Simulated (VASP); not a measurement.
OSZICAR of a VASP run on EuO (rock salt):

File OSZICAR:
```
       N       E                     dE             d eps       ncg     rms          rms(c)
DAV:   1     0.100697100363E+03    0.10070E+03   -0.67008E+03   654   0.134E+03
DAV:   2    -0.619251665944E+01   -0.10689E+03   -0.10043E+03   973   0.344E+02
DAV:   3    -0.149921041478E+02   -0.87996E+01   -0.85542E+01  1009   0.958E+01
DAV:   4    -0.151492818111E+02   -0.15718E+00   -0.15671E+00   965   0.107E+01
DAV:   5    -0.151515800673E+02   -0.22983E-02   -0.22972E-02   948   0.100E+00    0.165E+01
DAV:   6    -0.133035159150E+02    0.18481E+01   -0.12972E+01  1006   0.300E+01    0.166E+01
DAV:   7    -0.132129035981E+02    0.90612E-01   -0.54759E-01   974   0.707E+00    0.998E+00
DAV:   8    -0.132235909362E+02   -0.10687E-01   -0.83322E-02   975   0.384E+00    0.611E-01
DAV:   9    -0.132231923027E+02    0.39863E-03   -0.35992E-03   802   0.568E-01    0.120E-01
DAV:  10    -0.132235936619E+02   -0.40136E-03   -0.66198E-04   926   0.297E-01    0.770E-02
DAV:  11    -0.132236027956E+02   -0.91337E-05   -0.29068E-05  1001   0.701E-02    0.177E-02
DAV:  12    -0.132236068862E+02   -0.40906E-05   -0.95611E-06   713   0.297E-02    0.149E-03
DAV:  13    -0.132236070238E+02   -0.13752E-06   -0.41468E-07   937   0.658E-03    0.114E-03
DAV:  14    -0.132236071060E+02   -0.82254E-07   -0.45924E-08   418   0.214E-03
   1 F= -.11299038E+02 E0= -.11299038E+02  d E =-.112990E+02
       N       E                     dE             d eps       ncg     rms          rms(c)
DAV:   1    -0.144927321725E+02   -0.12691E+01   -0.30940E+01   865   0.627E+01    0.153E+01
DAV:   2    -0.132533238181E+02    0.12394E+01   -0.78500E+00   929   0.225E+01    0.268E+00
DAV:   3    -0.130450420365E+02    0.20828E+00   -0.65388E-01   990   0.102E+01    0.287E+00
DAV:   4    -0.129753924930E+02    0.69650E-01   -0.15103E-01   970   0.618E+00    0.140E+00
DAV:   5    -0.129746037671E+02    0.78873E-03   -0.26022E-02   931   0.154E+00    0.270E-01
DAV:   6    -0.129739889218E+02    0.61485E-03   -0.47656E-03  1007   0.775E-01    0.430E-02
DAV:   7    -0.129740004187E+02   -0.11497E-04   -0.99220E-05   776   0.110E-01    0.172E-02
DAV:   8    -0.129739992073E+02    0.12113E-05   -0.44353E-06   982   0.300E-02    0.352E-03
DAV:   9    -0.129739989589E+02    0.24843E-06   -0.18553E-07   626   0.510E-03    0.537E-04
DAV:  10    -0.129739989806E+02   -0.21692E-07   -0.67236E-09   370   0.127E-03
   2 F= -.11307746E+02 E0= -.11307746E+02  d E =-.870835E-02
       N       E                     dE             d eps       ncg     rms          rms(c)
DAV:   1    -0.134920846344E+02   -0.51809E+00   -0.66215E+00   883   0.280E+01    0.707E+00
DAV:   2    -0.132167086463E+02    0.27538E+00   -0.16364E+00   924   0.106E+01    0.148E+00
DAV:   3    -0.131751628999E+02    0.41546E-01   -0.15615E-01   973   0.485E+00    0.158E+00
DAV:   4    -0.131601391809E+02    0.15024E-01   -0.33957E-02   964   0.264E+00    0.533E-01
DAV:   5    -0.131600692392E+02    0.69942E-04   -0.11391E-03   848   0.350E-01    0.142E-01
DAV:   6    -0.131600630794E+02    0.61598E-05   -0.84068E-05   987   0.114E-01    0.168E-02
DAV:   7    -0.131600632833E+02   -0.20388E-06   -0.64513E-06  1027   0.286E-02    0.579E-03
DAV:   8    -0.131600630523E+02    0.23099E-06   -0.19158E-06   920   0.118E-02    0.496E-04
DAV:   9    -0.131600631034E+02   -0.51160E-07   -0.30305E-08   355   0.184E-03
   3 F= -.11375318E+02 E0= -.11375318E+02  d E =-.762804E-01
       N       E                     dE             d eps       ncg     rms          rms(c)
DAV:   1    -0.131574976569E+02    0.25654E-02   -0.34463E-03   880   0.668E-01    0.155E-01
DAV:   2    -0.131573588528E+02    0.13880E-03   -0.86890E-04   933   0.241E-01    0.298E-02
DAV:   3    -0.131573364719E+02    0.22381E-04   -0.78626E-05   973   0.109E-01    0.321E-02
DAV:   4    -0.131573290538E+02    0.74180E-05   -0.17379E-05   956   0.625E-02    0.124E-02
DAV:   5    -0.131573295802E+02   -0.52635E-06   -0.11655E-06   757   0.112E-02    0.274E-03
DAV:   6    -0.131573298091E+02   -0.22889E-06   -0.79114E-08   340   0.442E-03    0.770E-04
DAV:   7    -0.131573298066E+02    0.24677E-08   -0.33137E-08   319   0.268E-03
   4 F= -.11375310E+02 E0= -.11375310E+02  d E =-.762722E-01
```

Problem. Which electronic solver shows in the log?

Solution. It is blocked Davidson (ALGO = Normal, or the opening steps of other solvers). The INCAR had ALGO = Normal.

Problem. Can the final energy be trusted as converged?

Solution. The calculation finished and met its thresholds. It stopped with EDIFF = 1E-7, NELM = 100, NSW = 40 and EDIFFG = -0.01 after 4 ionic steps (PBE GGA, plane waves, VASP's PBE PAW potentials (set 64)). The 4f electrons are frozen in the core of the lanthanide potential, so 4f levels, which can set the real gap, and their magnetism are missing. Energy and stress use the plane-wave basis of the starting cell.

The compound is EuO in the rock salt structure. This run relaxes it under an external pressure of 10 GPa. Symmetry was kept, so distortions that lower it aren't found.
